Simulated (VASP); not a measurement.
All values below come from PBEsol GGA, VASP's PBE PAW potentials (set 64) (plane waves; VASP 6.6.1).

Input for VASP

### POSCAR
```
SnS2
1
    1.8267819006    -3.1640793431     0.0000000000
    1.8267819006     3.1640793431    -0.0000000000
    0.0000000000     0.0000000000     6.0174651298
Sn S
1 2
Direct
  0.0000000000   0.0000000000   0.0000000000
  0.3333330000   0.6666670000   0.2449534156
  0.6666670000   0.3333330000   0.7550465844
```

**INCAR**
```
# general
SYSTEM  = SnS2
PREC    = Accurate
ENCUT   = 400
LREAL   = F
LASPH   = T
NBANDS  = 51

# electronic loop
EDIFF   = 1E-7
NELM    = 100
ALGO    = Normal
LMAXMIX = 4

# smearing
ISMEAR  = 0
SIGMA   = 0.01

# functional
GGA     = PS

# output
LWAVE   = F
LCHARG  = F
NEDOS   = 1001

# other
LOPTICS = T
CSHIFT  = 0.1
```

### KPOINTS
```
Automatic mesh
0
Gamma
13 13 7
0 0 0
```

POTCAR, in this order: Sn_d S (PBE.64 set). Program: vasp_std.

Q: What will the output report for the number of irreducible k-points (NKPTS), largest plane-wave count, number of space-group operations, FFT grid (NGX, NGY, NGZ)?

A: 
The number of irreducible k-points (NKPTS) is 126 and the largest plane-wave count is 1289. The number of space-group operations is 12 and the FFT grid (NGX, NGY, NGZ) comes out as 24 × 24 × 40.

The compound is SnS2 in the 1T layered structure. It was relaxed first.
